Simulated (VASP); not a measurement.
# Cl in VASP: further runs, part 2 of 2

VASP 6.6.1.

**4. Molecular dynamics, PBE+D3(BJ)**

The input, INCAR:

```
PREC     = Normal         # precision mode
ENCUT    = 350            # plane-wave cutoff, eV
EDIFF    = 1E-5           # SCF threshold, eV
ISMEAR   = -1             # smearing method
SIGMA    = 0.05           # smearing width, eV
LREAL    = F              # projectors in reciprocal space
LASPH    = T              # aspherical terms in the spheres
NELM     = 120            # most SCF steps
ALGO     = Normal         # electronic algorithm
ISIF     = 2              # what is computed and relaxed
LWAVE    = F              # write WAVECAR
LCHARG   = F              # write CHGCAR
GGA      = PE             # functional
IVDW     = 12             # dispersion correction
NBANDS   = 70             # bands
IBRION   = 0              # ionic algorithm
NSW      = 40             # ionic steps
POTIM    = 2.0            # step
TEBEG    = 300.0        
TEEND    = 300.0        
ISYM     = 0            
NELMIN   = 4            
RANDOM_SEED= 616450 0 0   
MDALGO   = 3            
LANGEVIN_GAMMA= 20           
GGA_COMPAT= F            
MAXMIX   = 40
```

The input, KPOINTS:

```
Automatic mesh
0
Gamma
  1 1 1
```

The input, POSCAR:

```
Cl
1.0
    8.1432530000      0.0000000000      0.0000000000
    0.0000000000      8.1432530000      0.0000000000
    0.0000000000      0.0000000000      8.1432530000
Cl
16
Direct
    0.4577088900      0.5215376800      0.1083566100
    0.6380018600      0.3676812800      0.0275056400
   -0.0185423500     -0.0338879600      0.9541240100
   -0.0312408400      0.2219471900      0.9507908400
    0.9828509600      0.6070965000      0.9401742200
    0.8926717700      0.6456126600      0.7052859300
    0.3822071200      1.0288637300      0.7084186100
    0.3901930900      0.7728208900      0.7181944000
    0.7757785600      0.8396428400      0.4872957100
    0.7288582000      0.8354969800      0.2451140900
    0.3923531000      0.4181402900      0.7047996200
    0.2927525800      0.4334316300      0.4793657900
    0.9444559000      0.2311726400      0.5973295600
    0.9448958300      0.2433064600      0.3403337800
    0.3618124500      0.0271735100      0.3344429900
    0.3737551800      0.0266041800      0.0785508100
```

Potentials or basis: VASP PAW PBE potentials, release 64 (Cl).

Command:

```
$ cat potpaw_PBE.64/Cl/POTCAR > POTCAR
$ mpirun -np 1 vasp_gam > vasp.out
```

OUTCAR:

```text
PREC = Normal
   ENCUT = 350
   EDIFF = 1E-5
   ISMEAR = -1
   LREAL = F
   LASPH = T
   NELM = 120
   ISIF = 2
   GGA = PE
   IVDW = 12
   IBRION = 0
   NSW = 40
   POTIM = 2.0
   TEBEG = 300.0
   ISYM = 0
   NELMIN = 4
 IVDW          = 12

 ion  position               nearest neighbor table
   1  0.458  0.522  0.108-   2 2.04
   2  0.638  0.368  0.028-   1 2.04
   3  0.981  0.966  0.954-   4 2.09
   4  0.969  0.222  0.951-   3 2.09
   5  0.983  0.607  0.940-   6 2.07
   6  0.893  0.646  0.705-   5 2.07   9 2.56
   7  0.382  0.029  0.708-   8 2.09
   8  0.390  0.773  0.718-   7 2.09
   9  0.776  0.840  0.487-  10 2.01   6 2.56
  10  0.729  0.835  0.245-   9 2.01
  11  0.392  0.418  0.705-  12 2.01
  12  0.293  0.433  0.479-  11 2.01
  13  0.944  0.231  0.597-  14 2.10
  14  0.945  0.243  0.340-  13 2.10
  15  0.362  0.027  0.334-  16 2.09
  16  0.374  0.027  0.079-  15 2.09

IMPORTANT INFORMATION: All symmetrisations will be switched off!
NOSYMM: (Re-)initialisation of all symmetry stuff for point group C_1.

----------------------------------------------------------------------------------------

                                     Primitive cell

  volume of cell :     540.0000

  direct lattice vectors                    reciprocal lattice vectors
     8.143253000  0.000000000  0.000000000     0.122801048  0.000000000  0.000000000
     0.000000000  8.143253000  0.000000000     0.000000000  0.122801048  0.000000000
     0.000000000  0.000000000  8.143253000     0.000000000  0.000000000  0.122801048

  length of vectors
     8.143253000  8.143253000  8.143253000     0.122801048  0.122801048  0.122801048

  position of ions in fractional coordinates (direct lattice)
     0.457708890  0.521537680  0.108356610
     0.638001860  0.367681280  0.027505640
     0.981457650  0.966112040  0.954124010
     0.968759160  0.221947190  0.950790840
     0.982850960  0.607096500  0.940174220
     0.892671770  0.645612660  0.705285930
[... 8 lines left out ...]
     0.361812450  0.027173510  0.334442990
     0.373755180  0.026604180  0.078550810

  ion indices of the primitive-cell ions
   primitive index   ion index
                 1           1
                 2           2
                 3           3
                 4           4
                 5           5
                 6           6
[... 8 lines left out ...]
                15          15
                16          16

----------------------------------------------------------------------------------------

 KPOINTS: Automatic mesh

Automatic generation of k-mesh.
 Grid dimensions read from file:
 generate k-points for:    1    1    1

 Generating k-lattice:

  Cartesian coordinates                     Fractional coordinates (reciprocal lattice)
     0.122801048  0.000000000  0.000000000     1.000000000  0.000000000  0.000000000
     0.000000000  0.122801048  0.000000000     0.000000000  1.000000000  0.000000000
     0.000000000  0.000000000  0.122801048     0.000000000  0.000000000  1.000000000

  Length of vectors
     0.122801048  0.122801048  0.122801048

  Shift w.r.t. Gamma in fractional coordinates (k-lattice)
     0.000000000  0.000000000  0.000000000

 Subroutine IBZKPT returns following result:
 ===========================================

 Found      1 irreducible k-points:

 Following reciprocal coordinates:
            Coordinates               Weight
  0.000000  0.000000  0.000000      1.000000
   k-points           NKPTS =      1   k-points in BZ     NKDIM =      1   number of bands    NBANDS=     70
   number of dos      NEDOS =    301   number of ions     NIONS =     16
   total plane-waves  NPLWV =  64000
   dimension x,y,z NGX =    40 NGY =   40 NGZ =   40
   dimension x,y,z NGXF=    80 NGYF=   80 NGZF=   80
   ions per type =              16
   NGX,Y,Z   is equivalent  to a cutoff of   8.17,  8.17,  8.17 a.u.
   NGXF,Y,Z  is equivalent  to a cutoff of  16.33, 16.33, 16.33 a.u.
 SYSTEM =  unknown system
   PREC   = normal    normal or accurate (medium, high low for compatibility)
   ISTART =      0    job   : 0-new  1-cont  2-samecut
   ICHARG =      2    charge: 1-file 2-atom 10-const
   ISPIN  =      1    spin polarized calculation?
   LNONCOLLINEAR =      F non collinear calculations
   LSORBIT =      F    spin-orbit coupling
   LASPH  =      T    aspherical Exc in radial PAW
   ENCUT  =  350.0 eV  25.72 Ry    5.07 a.u.  12.42 12.42 12.42*2*pi/ulx,y,z
   NELM   =    120;   NELMIN=  4; NELMDL= -5     # of ELM steps
   EDIFF  = 0.1E-04   stopping-criterion for ELM
   LREAL  =      F    real-space projection
   EDIFFG = 0.1E-03   stopping-criterion for IOM
   NSW    =     40    number of steps for IOM
   IBRION =      0    ionic relax: 0-MD 1-quasi-New 2-CG
   NFREE  =      0    steps in history (QN), initial steepest desc. (CG)
   ISIF   =      2    stress and relaxation
   ISYM   =      0    0-nonsym 1-usesym 2-fastsym
   POTIM  = 2.0000    time-step for ionic-motion
   TEBEG  =  300.0;   TEEND  = 300.0 temperature during run
   PSTRESS=    0.0 pullay stress
   NELECT =     112.0000    total number of electrons
   NUPDOWN=      -1.0000    fix difference up-down
   EMIN   =  10.00;   EMAX   =-10.00  energy-range for DOS
   EFERMI =   0.00;   METHOD = LEGACY
   ISMEAR =    -1;   SIGMA  =   0.05  broadening in eV -4-tet -1-fermi 0-gaus
   EFERMI_NEDOS =   21; number of points for ismear=-14 and -15
   IALGO  =     38    algorithm
   IMIX   =      4    mixing-type and parameters
     AMIX     =   0.40;   BMIX     =  1.00
     AMIX_MAG =   1.60;   BMIX_MAG =  1.00
  volume/ion in A,a.u.               =      33.75       227.76
  Fermi-wavevector in a.u.,A,eV,Ry     =   0.969058  1.831253 12.776858  0.939073
  Thomas-Fermi vector in A             =   2.099079
   LORBIT       =      0    0 simple, 1 ext, 2 COOP (PROOUT), +10 PAW based schemes
   GGA     = PE    functional components
   LHFCALC =     F    Hartree Fock is set to
   AEXX    =    0.0000 exact exchange contribution
   IVDW    =    12    specifies the selected vdW correction
   LEPSILON=     F    determine dielectric tensor
   LRPA    =     F    only Hartree local field effects (RPA)
 molecular dynamics for ions
 non-spin polarized calculation
  energy-cutoff  :      350.00
  volume of cell :      540.00
 maximum number of plane-waves:      4061
   NGX = 25   NGY = 25   NGZ = 25

--------------------------------------- Ionic step        1  -------------------------------------------

 number of electron     112.0000129 magnetization

 Free energy of the ion-electron system (eV)
  ---------------------------------------------------
  ext. energy  EPLUGINS =         0.00000000
  ---------------------------------------------------
  free energy    TOTEN  =       -30.04075886 eV

  energy without entropy =      -30.04075876  energy(sigma->0) =      -30.04075881

------------------------ aborting loop because EDIFF is reached ----------------------------------------

 Edisp (eV)   -1.99560

 E8    (eV) :    -0.6575
[... 173 lines left out ...]
  ENERGY OF THE ELECTRON-ION-THERMOSTAT SYSTEM (eV)
  ---------------------------------------------------
% ion-electron   TOTEN  =       -32.023862  see above
  kinetic energy EKIN   =         0.617681
  kin. lattice  EKIN_LAT=         0.000000  (temperature  298.66 K)
  nose potential ES     =         0.000000
  nose kinetic   EPS    =         0.000000
  ---------------------------------------------------
  total energy   ETOTAL =       -31.406181 eV

[... ionic steps 4 to 37 ...]

--------------------------------------- Ionic step       38  -------------------------------------------

 number of electron     112.0000050 magnetization

------------------------ aborting loop because EDIFF is reached ----------------------------------------
[... 123 lines left out ...]
--------------------------------------- Ionic step       40  -------------------------------------------

 number of electron     112.0000043 magnetization

 Free energy of the ion-electron system (eV)
  ---------------------------------------------------
  ext. energy  EPLUGINS =         0.00000000
  ---------------------------------------------------
  free energy    TOTEN  =       -29.47141932 eV

  energy without entropy =      -29.47141920  energy(sigma->0) =      -29.47141926

 E-fermi :  -0.4064     XC(G=0):  -6.9654

 val. band max:       -1.2915894455   @ k =   0.0000   0.0000   0.0000
 cond. band min:       0.4563309133   @ k =   0.0000   0.0000   0.0000
 fundamental gap:      1.7479203589
 Fermi energy:        -0.4063904705

 k-point     1 :       0.0000    0.0000    0.0000
  band No.  band energies     occupation
      1     -18.4725      2.00000
      2     -18.3274      2.00000
      3     -18.0885      2.00000
      4     -18.0525      2.00000
      5     -17.9211      2.00000
      6     -17.6189      2.00000
[... 60 lines left out ...]
     67       6.4394      0.00000
     68       6.5590      0.00000
 [bands above 68 left out]

------------------------ aborting loop because EDIFF is reached ----------------------------------------

 Edisp (eV)   -1.98160

 E8    (eV) :    -0.6502
[... 45 lines left out ...]
  ENERGY OF THE ELECTRON-ION-THERMOSTAT SYSTEM (eV)
  ---------------------------------------------------
% ion-electron   TOTEN  =       -31.453018  see above
  kinetic energy EKIN   =         0.395537
  kin. lattice  EKIN_LAT=         0.000000  (temperature  191.25 K)
  nose potential ES     =         0.000000
  nose kinetic   EPS    =         0.000000
  ---------------------------------------------------
  total energy   ETOTAL =       -31.057482 eV
```

It took 6.7 min on 1 thread of Intel Xeon 6975P-C, shared host; peak memory 0.26 GiB.

What came out:

```
Dispersion energy per atom : -0.124 eV
```

Step by step:
```tsv
step	potential energy change (eV)	largest force (eV/Å)	pressure (GPa)	volume (Å³)	temperature (K)
1	0.0000	0.5754	-1.43	540.00	311
2	0.0046	0.5541	-1.45	540.00	313
3	0.0125	0.5341	-1.45	540.00	299
4	0.0256	0.5060	-1.43	540.00	301
5	0.0428	0.5375	-1.42	540.00	265
6	0.0602	0.5801	-1.41	540.00	217
7	0.0801	0.6383	-1.37	540.00	202
8	0.0978	0.7199	-1.32	540.00	203
9	0.1079	0.7562	-1.28	540.00	228
10	0.1131	0.7689	-1.24	540.00	249
11	0.1161	0.7907	-1.23	540.00	232
12	0.1165	0.7974	-1.21	540.00	214
13	0.1177	0.7955	-1.18	540.00	217
14	0.1246	0.7934	-1.14	540.00	221
15	0.1309	0.7792	-1.08	540.00	226
16	0.1389	0.7555	-1.01	540.00	230
17	0.1516	0.7316	-0.92	540.00	245
18	0.1664	0.7252	-0.85	540.00	268
19	0.1838	0.7039	-0.78	540.00	270
20	0.2041	0.7435	-0.75	540.00	249
21	0.2229	0.7964	-0.67	540.00	249
22	0.2408	0.8607	-0.61	540.00	263
23	0.2590	0.9281	-0.57	540.00	277
24	0.2818	1.0438	-0.53	540.00	289
25	0.3022	1.0921	-0.50	540.00	281
26	0.3194	1.1190	-0.50	540.00	259
27	0.3376	1.0776	-0.53	540.00	251
28	0.3589	0.9979	-0.57	540.00	257
29	0.3852	0.8972	-0.65	540.00	260
30	0.4119	1.0035	-0.71	540.00	250
31	0.4417	1.1516	-0.76	540.00	270
32	0.4765	1.3277	-0.79	540.00	290
33	0.5075	1.4480	-0.81	540.00	298
34	0.5397	1.5673	-0.83	540.00	279
35	0.5674	1.6701	-0.82	540.00	257
36	0.5885	1.7362	-0.78	540.00	254
37	0.5962	1.7473	-0.73	540.00	228
38	0.5949	1.7078	-0.68	540.00	206
39	0.5915	1.6454	-0.61	540.00	201
40	0.5833	1.5486	-0.56	540.00	191
```

Caveat: the k points lie up to 0.77 Å⁻¹ apart.

**5. Molecular dynamics, PBE+D3(BJ)**

The input, INCAR:

```
PREC = Normal ; ENCUT = 350
EDIFF = 1E-5 ; ISMEAR = -1
SIGMA = 0.05 ; LREAL = False
LASPH = True ; NELM = 120
ALGO = Normal ; ISIF = 2
LWAVE = False ; LCHARG = True
GGA = PE ; IVDW = 12
NBANDS = 70 ; IBRION = 0
NSW = 40 ; POTIM = 2.0
TEBEG = 300.0 ; TEEND = 300.0
ISYM = 0 ; NELMIN = 4
RANDOM_SEED = 45928 0 0 ; MDALGO = 3
LANGEVIN_GAMMA = 10 ; GGA_COMPAT = False
MAXMIX = 40
```

KPOINTS is that of step 4.

The input, POSCAR:

```
Cl
1.0
    8.1432530000      0.0000000000      0.0000000000
    0.0000000000      8.1432530000      0.0000000000
    0.0000000000      0.0000000000      8.1432530000
Cl
16
Direct
    0.3977901600      0.5226500300      0.0923654400
    0.6376180500      0.4331179900      0.0845141200
    0.0001961400     -0.0430791600      0.9752893800
   -0.0224389900      0.2242979800      0.9735493800
    0.9968331600      0.6223338000      0.9711882600
    0.9531079700      0.6575046900      0.7144465800
    0.4117535800      1.1003248800      0.7145837200
    0.4260573100      0.8398924500      0.7648340700
    0.7424264000      0.7779883600      0.5293424000
    0.7912543000      0.8294789600      0.2861252700
    0.3786504900      0.4925211000      0.7109796400
    0.3966716200      0.4875551000      0.4575294300
    0.9947506300      0.2236561200      0.5982068000
    0.9919178700      0.2388471400      0.3348688200
    0.4073590600      0.0292145100      0.3649944400
    0.3950399300      0.0820889600      0.1147016200
```

Command:

```
$ cat potpaw_PBE.64/Cl/POTCAR > POTCAR
$ mpirun -np 1 vasp_gam > vasp.out
```

Run time: 7.2 min. Hardware: 1 thread of Intel Xeon 6975P-C, shared host; peak memory 0.26 GiB.

Results (log left out):

* Dispersion energy per atom: -0.126 eV

The path:
| step | potential energy change (eV) | largest force (eV/Å) | pressure (GPa) | volume (Å³) | temperature (K) |
| --- | --- | --- | --- | --- | --- |
| 1 | 0.0000 | 1.4600 | -2.55 | 540.00 | 281 |
| 2 | 0.0020 | 1.3335 | -2.56 | 540.00 | 269 |
| 3 | -0.0048 | 1.2417 | -2.54 | 540.00 | 280 |
| 4 | -0.0176 | 1.2634 | -2.49 | 540.00 | 293 |
| 5 | -0.0313 | 1.2817 | -2.43 | 540.00 | 309 |
| 6 | -0.0489 | 1.2779 | -2.36 | 540.00 | 332 |
| 7 | -0.0663 | 1.2758 | -2.28 | 540.00 | 345 |
| 8 | -0.0861 | 1.2544 | -2.15 | 540.00 | 349 |
| 9 | -0.1030 | 1.2194 | -2.02 | 540.00 | 353 |
| 10 | -0.1222 | 1.1561 | -1.88 | 540.00 | 354 |
| 11 | -0.1456 | 1.0937 | -1.74 | 540.00 | 355 |
| 12 | -0.1666 | 1.1078 | -1.60 | 540.00 | 352 |
| 13 | -0.1809 | 1.1261 | -1.48 | 540.00 | 346 |
| 14 | -0.1974 | 1.1353 | -1.35 | 540.00 | 353 |
| 15 | -0.2138 | 1.1810 | -1.23 | 540.00 | 361 |
| 16 | -0.2333 | 1.2286 | -1.13 | 540.00 | 363 |
| 17 | -0.2585 | 1.2289 | -1.05 | 540.00 | 370 |
| 18 | -0.2855 | 1.1201 | -1.01 | 540.00 | 363 |
| 19 | -0.3094 | 1.0178 | -0.98 | 540.00 | 343 |
| 20 | -0.3310 | 0.9587 | -0.95 | 540.00 | 339 |
| 21 | -0.3454 | 0.8865 | -0.91 | 540.00 | 362 |
| 22 | -0.3564 | 0.7880 | -0.89 | 540.00 | 400 |
| 23 | -0.3566 | 0.7557 | -0.87 | 540.00 | 405 |
| 24 | -0.3507 | 0.7724 | -0.86 | 540.00 | 382 |
| 25 | -0.3425 | 0.8437 | -0.86 | 540.00 | 379 |
| 26 | -0.3303 | 1.0637 | -0.86 | 540.00 | 384 |
| 27 | -0.3167 | 1.2127 | -0.92 | 540.00 | 390 |
| 28 | -0.3022 | 1.3488 | -0.99 | 540.00 | 390 |
| 29 | -0.2857 | 1.4791 | -1.04 | 540.00 | 370 |
| 30 | -0.2729 | 1.5376 | -1.10 | 540.00 | 366 |
| 31 | -0.2651 | 1.5689 | -1.17 | 540.00 | 386 |
| 32 | -0.2605 | 1.5506 | -1.25 | 540.00 | 398 |
| 33 | -0.2574 | 1.4911 | -1.33 | 540.00 | 396 |
| 34 | -0.2620 | 1.3698 | -1.44 | 540.00 | 402 |
| 35 | -0.2737 | 1.1681 | -1.55 | 540.00 | 412 |
| 36 | -0.2857 | 1.0642 | -1.65 | 540.00 | 436 |
| 37 | -0.2973 | 0.9800 | -1.73 | 540.00 | 458 |
| 38 | -0.3070 | 0.8670 | -1.80 | 540.00 | 452 |
| 39 | -0.3150 | 0.8503 | -1.86 | 540.00 | 450 |
| 40 | -0.3166 | 0.8592 | -1.92 | 540.00 | 472 |

Caveat: the k points lie up to 0.77 Å⁻¹ apart.

**6. Overview**

| task | cell | cutoff (eV) | pressure (GPa) | largest force (eV/Å) |
| --- | --- | --- | --- | --- |
| single point | as given, atomic positions A | 400 | -2.9 | 1.22 |
| single point | as given, atomic positions B | 400 | -2.4 | 0.93 |
| molecular dynamics | as given, atomic positions C | 350 | - | - |
| molecular dynamics | as given, atomic positions D | 350 | - | - |

Alike in all rows: level PBE+D3(BJ); potentials or basis VASP PAW PBE potentials, release 64 (Cl); no spin polarisation; k mesh 1 × 1 × 1; smearing fermi-dirac 0.05 eV.

Caveats: all runs use coarse meshes; the atoms stand as in a frame of molecular dynamics (at least some runs).

Total energies depend on the potentials used, so only differences within one code and one set of settings carry meaning.
